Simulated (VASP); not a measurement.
Input:

```
TiN
1.0
    0.00000     2.12000     2.12000
    2.12000     0.00000     2.12000
    2.12000     2.12000     0.00000
Ti N
1 1
Direct
  0.00000   0.00000   0.00000
  0.50000   0.50000   0.50000
```

Calculation: r2SCAN meta-GGA, VASP's PBE PAW potentials (set 64) (plane waves; VASP). Settings: 600 eV cut-off, 14×14×14 Γ-centred mesh, first-order Methfessel-Paxton smearing of 0.10 eV, potentials Ti_sv N.

Each relaxation starts from this cell; other phases were not tried.

### Question
The cell is relaxed at 2 GPa. What happens?

### Answer
The volume per atom goes from 9.53 to 9.47 Å³ (-0.6 %), and the cell becomes a = b = c = 4.231 Å, α = β = γ = 90.00°, space group Fm-3m.

Failed runs are left out, and for metals the shear rows, which the mesh's noise covers.

The compound is TiN in the rock salt structure. The cell was not relaxed at this level. The electron count is odd and the run is not spin-polarised, which forces a metal.
